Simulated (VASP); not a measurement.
Input:

```
CELL_PARAMETERS angstrom
      0.00000     2.63296     2.63296
      2.63296     0.00000     2.63296
      2.63296     2.63296     0.00000
ATOMIC_POSITIONS crystal
  Ge 0.00000 0.00000 0.00000
  Ge 0.25000 0.25000 0.25000
```

Method: PBE GGA, VASP's PBE PAW potentials (set 64) (plane waves; VASP). Settings: 500 eV cut-off, 9×9×9 Γ-centred mesh, Gaussian smearing of 0.050 eV, potentials Ge_d.

Energy and stress use the plane-wave basis of the starting cell.

The ions, cell shape and volume at an external pressure of 45.0 GPa are relaxed. What does this cell relax into?

```
CELL_PARAMETERS angstrom
      0.00000     2.57088     2.57088
      2.57088     0.00000     2.57088
      2.57088     2.57088     0.00000
ATOMIC_POSITIONS crystal
  Ge 0.00000 0.00000 0.00000
  Ge 0.25000 0.25000 0.25000
```
Space group Fd-3m (227), at a tolerance of 0.03 Å.

How do energy and volume change from the first to the last step?

The energy (σ→0) changes by +291.6 meV/atom and the volume by -6.9 %, in 4 ionic steps.

```
step  E(σ→0) (eV)  max force (eV/Å)  pressure (GPa)  volume (Å³)
----  -----------  ----------------  --------------  -----------
1         -8.2101             0.000           29.83        36.51
2         -5.0053             0.000          106.88        28.12
3         -7.6662             0.000           43.85        34.13
4         -7.6270             0.000           44.89        33.98
```

The compound is Ge in the diamond structure. This run relaxes it under an external pressure of 45 GPa, where diamond isn't the stable phase: germanium turns into denser, metallic phases at much lower pressure. Symmetry was kept, so distortions that lower it aren't found.
